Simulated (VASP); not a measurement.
Method: PBEsol GGA, VASP's PBE PAW potentials (set 64) (plane waves; VASP). For the first row: Numerical set-up: 520 eV cut-off, 8×8×8 Γ-centred mesh, Gaussian smearing of 0.050 eV, potentials Ag Br.

```json
[
 {"system": "AgBr (rock salt)", "energy (eV/atom)": "-2.8492"},
 {"system": "Ag atom", "energy (eV/atom)": "-0.2313"},
 {"system": "Br atom", "energy (eV/atom)": "-0.2066"}
]
```

Atoms are spin-polarised in a large box without symmetry, with the spin fixed by Hund's rule, and may not be in the lowest state of each functional. The Br atom here has its two minority-spin p electrons spread over all three p orbitals, which tends to lie above the lowest state and so to raise the cohesive energy. No zero-point energy is added.

**Question.** What is the cohesive energy per atom of AgBr?

**Answer.** The references average (1×(-0.2313) + 1×(-0.2066))/2 = -0.2190 eV, so the cohesive energy is -0.2190 − (-2.8492) = 2.630 eV/atom. Measured: 2.590 eV/atom at 0 K (as given by CRC Handbook of Chemistry and Physics, Standard Thermodynamic Properties of Chemical Substances; atomisation enthalpy at 298 K (2.576) less the gas atoms' H298-H0 (0.064), plus the solid's thermal (0.065) and zero-point (0.013) energy from a Debye model with theta = 133 K fitted to S(298) = 107.1 J/(mol K); atoms in their measured spin-orbit ground levels).
